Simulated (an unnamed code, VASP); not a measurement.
## ReSe2: VASP beside the unnamed code

Aim: how closely do two programs agree when they are given the same cell, functional and k mesh? The structure shown is the end of the unnamed-code relaxation below.

Program: the unnamed code. Level of theory: plane waves, with VASP 6.6.1 beside it; PBE. Results are calculated unless marked as measured.

### 1. Starting point

The cell holds 3 atoms: 1 Re and 2 Se. Cell: a = 3.207 Å, b = 3.207 Å, c = 29.947 Å, α = 90.0°, β = 90.0°, γ = 120.0°. Vacuum lies along c. The height across the vacuum is the one that the program set for its solve, not the one typed.

### 2. The unnamed code: relaxation, PBE

The unnamed code runs on its default PAW (the set named soft_2) files.

This run makes the geometry at which the two programs are then compared.

File input.yaml:

```yaml
crystal:
  lattice:
    - [3.654, 0.0, 0.0]
    - [-1.827, 3.1644568254, 0.0]
    - [0.0, 0.0, 19.0734527815]
  atoms:
    - { symbol: Re, position: [0.0, 0.0, 0.5] }
    - { symbol: Se, position: [0.3333333333, 0.6666666667, 0.5805688623] }
    - { symbol: Se, position: [0.6666666667, 0.3333333333, 0.4194311377] }
  periodic: [true, true, false]
kpoints:
  mp_grid: { grid: [6, 6, 1] }
hamiltonian:
  xc: pbe
scf:
  occupations: { method: fermi_dirac, width: 0.02 }
relax:
  f_tol: 0.01
  max_steps: 80
  cell: {}
output:
  write_density: true
  write_potential: true
  elf: true
  volumetric_format: npy
```

Started as:

```console
dft run input.yaml --threads 4 --pin off --max-ram 14745MiB --backend cpu --events-out ev --progress --plain --runs-dir out
```

Numbers of over 12 decimals in the logs are rounded to 6 here.

The program printed:

```text
Warning: crystal.periodic: the lattice vector that does not repeat stood 0.000° off the slab's normal, 19.073 Å along it as the deck builds it. The run solves the slab on a vector along the normal, 29.947 Å long, with every atom where it was (on the deck's vector they left 16.00 Å outside them, and the widest stretch free of ions among them is 1.54 Å). A fractional position that the run reports is one of the run's ce [...]
crystal.periodic: the lattice vector that does not repeat stood 0.000° off the slab's normal, 19.073 Å along it as the deck builds it. The run solves the slab on a vector along the normal, 29.947 Å long, with every atom where it was (on the deck's vector they left 16.00 Å outside them, and the widest stretch free of ions among them is 1.54 Å). A fractional position that the run reports is one of the run's cell, which [...]
Engine: dft, aarch64-unknown-linux-gnu
Pseudopotentials: kind: paw
Pseudopotential: Re, paw, valence charge 15, recommended cutoff 420 eV (normal), Re.paw
Pseudopotential: Se, paw, valence charge 16, recommended cutoff 420 eV (normal), Se.paw
Functional definition: PBE
  parameter kappa = 0.804
  parameter beta = 0.066725
  exchange = pbe_x(kappa = kappa, mu = beta*pi^2/3)
  correlation = pbe_c(beta = beta)
Crystal: 3 atoms, lattice volume = 346.274 Å³
Basis set: ecut = 420 eV, 6665 PW (Γ), exchange–correlation on 50×50×432 points (8 copies of the dense FFT grid, shifted against one another)
Bands: 29, of which v1, the nominal top of the filled ones, is band 24 counted from 1 (23 counted from 0)
Symmetry: 12 space group operations
Space group: P-3m1 (ITA 164), of the structure as read, at distance tolerance 7.0e-5 Å
k-points: 7 of 36
Non-local potential: Re, projectors of the file, l = 0: 3, l = 1: 2, l = 2: 2, l = 3: 1
Non-local potential: Se, projectors of the file, l = 0: 2, l = 1: 2, l = 2: 3, l = 3: 1
PAW form: soft (Blöchl's): semilocal exchange-correlation on the pseudo side does not see the compensation charge
PAW one-centre angular grid: Re, 590 points (default); XC on 64 Gauss nodes
PAW one-centre angular grid: Se, 590 points (default); XC on 64 Gauss nodes
Initial density: superposition of atomic densities (neutral atoms: chi_scale 0, normalization atom), corrected by the library's trained network
Initial wavefunctions: pseudopotential atomic-orbital guess
Functional: x = pbe(κ = 0.804, μ = 0.219515), c = pbe(β = 0.066725)
SCF iter   1: F=—  HF=-21805.834507 eV  |F-HF|=—  |Δ(HF+E_count)|=         —  Δρ=4.50e-3  dr2=1.21e-1  ethr=1.77e-3  ⟨swp⟩=13.4  Hψ=1254  notcnv=0
preconditioner: auto → LDOS  [insulator: Δε(μ)=0.101 eV  Ē_g=8.143 eV  σ=0.020 eV  W_gap=0.83  n_scr=18 (ndim 8)  ℏωp=8.7 eV  f_vac=0.775  D(μ)=5.02/eV (n_scr^D=14)  ε∞_Penn≈2.1  β→1.0]
SCF iter   2: F=—  HF=-21805.818219 eV  |F-HF|=—  |Δ(HF+E_count)|=   1.63e-2  Δρ=1.59e-3  dr2=9.45e-3  ethr=2.58e-4  ⟨swp⟩=3.3  Hψ=455  notcnv=0
[...]
SCF iter   1: F=—  HF=-21806.270561 eV  |F-HF|=—  |Δ(HF+E_count)|=         —  Δρ=8.83e-5  dr2=4.47e-5  ethr=9.91e-8  ⟨swp⟩=5.0  Hψ=1413  notcnv=0
preconditioner: auto → LDOS  [insulator: Δε(μ)=0.174 eV  Ē_g=8.822 eV  σ=0.020 eV  W_gap=0.67  n_scr=18 (ndim 8)  ℏωp=9.9 eV  f_vac=0.756  D(μ)=7.44/eV (n_scr^D=20)  ε∞_Penn≈2.3  β→1.0]
SCF iter   2: F=—  HF=-21806.270554 eV  |F-HF|=—  |Δ(HF+E_count)|=   7.60e-6  Δρ=5.90e-5  dr2=1.34e-5  ethr=9.50e-8  ⟨swp⟩=3.4  Hψ=448  notcnv=0
SCF iter   3: F=—  HF=-21806.270554 eV  |F-HF|=—  |Δ(HF+E_count)|=   4.93e-8  Δρ=2.06e-5  dr2=6.01e-6  ethr=2.85e-8  ⟨swp⟩=3.3  Hψ=407  notcnv=0
SCF iter   4: F=—  HF=-21806.270553 eV  |F-HF|=—  |Δ(HF+E_count)|=   3.75e-7  Δρ=1.62e-5  dr2=1.86e-6  ethr=1.28e-8  ⟨swp⟩=2.3  Hψ=277  notcnv=0
SCF iter   5: F=—  HF=-21806.270553 eV  |F-HF|=—  |Δ(HF+E_count)|=   2.00e-7  Δρ=6.76e-6  dr2=4.52e-7  ethr=3.96e-9  ⟨swp⟩=2.0  Hψ=280  notcnv=0
SCF iter   6: F=-21806.270553 eV  HF=-21806.270553 eV  |F-HF|=1.27e-8  |Δ(HF+E_count)|=   4.15e-8  Δρ=2.85e-6  dr2=4.52e-8  ethr=2.39e-10  ⟨swp⟩=13.0  Hψ=2011  notcnv=0
SCF 9 converged in 6 iterations: F = -21806.270553 eV  dr2 = 4.52e-8
relax step   9: F+E_penalty+E_count = -21806.27055331 eV  Δ(F+E_penalty+E_count) = -2.578e-4 eV  max|allowed force component| = 3.730e-3 eV/Å  Δτ_max = 0.0024 Å  P = +0.123 N/m  Ω = 266.179 Å³  energy of the carried Pulay correction = +4.353e-3 eV  fix = [c, alpha, beta]  reactions: c +0.000 N/m  (6 SCF iters, dr2 threshold 1.12e-7 eV, accepted)
[...]
relax step  10: F+E_penalty+E_count = -21806.27058318 eV  Δ(F+E_penalty+E_count) = -2.987e-5 eV  max|allowed force component| = 4.724e-4 eV/Å  Δτ_max = 0.0012 Å  P = +0.003 N/m  Ω = 266.681 Å³  energy of the carried Pulay correction = +4.322e-3 eV  fix = [c, alpha, beta]  reactions: c +0.000 N/m  (6 SCF iters, dr2 threshold 2.23e-8 eV, accepted)
[...]
relax step  11: F+E_penalty+E_count = -21806.26753758 eV  Δ(F+E_penalty+E_count) = +3.046e-3 eV  max|allowed force component| = 1.320e-3 eV/Å  Δτ_max = 0.0000 Å  P = -0.013 N/m  Ω = 266.681 Å³  fix = [c, alpha, beta]  reactions: c -0.000 N/m  stress off target by 1.27e-2 N/m on what of the cell is left free  SCF on the basis re-selected at this cell (its energy is not comparable with the rows above)  (8 SCF iters)
basis re-selected at this cell: Δ(F+E_penalty+E_count) = +3.046e-3 eV, ΔP = -0.015 N/m vs the last step (what re-selecting the basis moved, of the pressure what is left beyond the Pulay correction that the steps carried, after the strain that the cell walked since its last selection, with what the two solves' SCF thresholds leave and, on support functions, any second-order correction that the steps lacked; it is no measure of the basis error at this ecutwfc). The dense FFT grid was sized anew with the basis: this SCF ran on 24×24×216 points, the steps before it on 25×25×216, so part of this shift can come from that change (see relax.cell in the input reference). [rest of the remark cut]
SCF converged after 8 iterations
Free energy (F): -21806.267538 eV
Harris-Foulkes:  -21806.267538 eV  (|F-HF|=5.82e-11)
Internal energy: -21806.258959 eV  (E = F + TS)
E sigma→0 (E₀):  -21806.263248 eV
Entropy (-TS):   -0.008578 eV (-2.859 meV/atom)
Fermi energy:    -4.375002 eV
--- Per-component energies (eV) ---
  E_band       = -1705.850892
  E_kinetic    = 775.759818
  E_local      = -133937.778596  (includes V_loc(G=0)·N_el)
  E_nonlocal   = -1139.414390
  E_hartree    = 66400.670116
  E_xc         = -611.042843
  E_vxc        = -498.838667  (∫ρ·V_xc dr)
  E_paw        = -12482.672563  (= ΣΔE_a)
  E_vpaw       = 293.082370  (= ΣTr[D̂ρ^β])
  E_aug_tail   = -0.001327  (compensation charges beyond the density's cutoff)
  E_ewald      = 59188.220827
  E_smearing   = -0.008578  (= −TS)
  E_closure    = 0.000000  (closes the sum)
  Σ components = -21806.267538   (vs F -21806.267538, Δ=0.00e0)
--- Forces (eV/Å), atoms counted from 1 ---
  atom   1  Re     0.00000000     0.00000000     0.00000000
  atom   2  Se    -0.00000000     0.00000000     0.00132029
  atom   3  Se     0.00000000     0.00000000    -0.00132029
  max |Σ_I F_I| component: 4.34e-19 eV/Å
--- 2D stress c σ (N/m, compression-positive) ---
       -0.012685       0.000000      -0.000000
        0.000000      -0.012685       0.000000
       -0.000000       0.000000      -0.000000
  P = ½ c Tr σ = -0.0127 N/m
--- Band table (eV; the first three rows and the last of 7) ---
  k-point 0: bands = [... 20 lower, -6.6244, -5.8007, -5.8007, -3.7944, -3.7944, -1.2884, -1.2884, -0.9297, ... 1 higher]
  k-point 1: bands = [... 20 lower, -7.0288, -6.3616, -6.2611, -4.5344, -3.6056, -2.6679, -1.5366, -0.2326, ... 1 higher]
  k-point 2: bands = [... 20 lower, -7.7322, -7.1066, -5.9690, -4.2454, -3.7897, -2.1170, -1.5619, 0.2501, ... 1 higher]
  k-point 6: bands = [... 20 lower, -8.6311, -8.6311, -4.7086, -4.7086, -4.1181, -1.8616, -1.8616, -0.0702, ... 1 higher]
  the weakly bound empty levels are not read free of the cell's end (no_gap_told)
--- Relaxed structure (10 steps of the walk, 8 accepted, 1 SCFs on fresh bases) ---
  F+E_penalty+E_count = -21806.26753758 eV   max|allowed force component| = 1.320e-3 eV/Å   (the final SCF, on the basis selected at the relaxed cell)
  cell:  # Å, volume = 266.6814 Å³
    - [3.206676, 0.0, 0]
    - [-1.603338, 2.777063, 0]
    - [0, 0, 29.946906]
  atoms:
    - { symbol: Re, position: [0, 0, 0.318454] }
    - { symbol: Se, position: [0.333333, 0.666667, 0.377222] }
    - { symbol: Se, position: [0.666667, 0.333333, 0.259687] }
```

Elapsed: 17 s, on 4 threads of Arm Neoverse V1, shared host; peak memory 0.68 GiB.

[end of part 1 of 2]

[Lines on the potential files, build, host, timing and source positions are cut from VASP's logs without a mark.]

[Logs are printed without paths, hosts, clocks, repeated set-up lines and the standing remarks that a program may print on its own settings, such as how far it seeks lower states.]

[Hosts, paths, dates, database ids (printed as entryN), source tags and the programs' standing remarks are cut or masked in the printed files.]

[VASP runs that did not converge can be left out without a line of their own.]
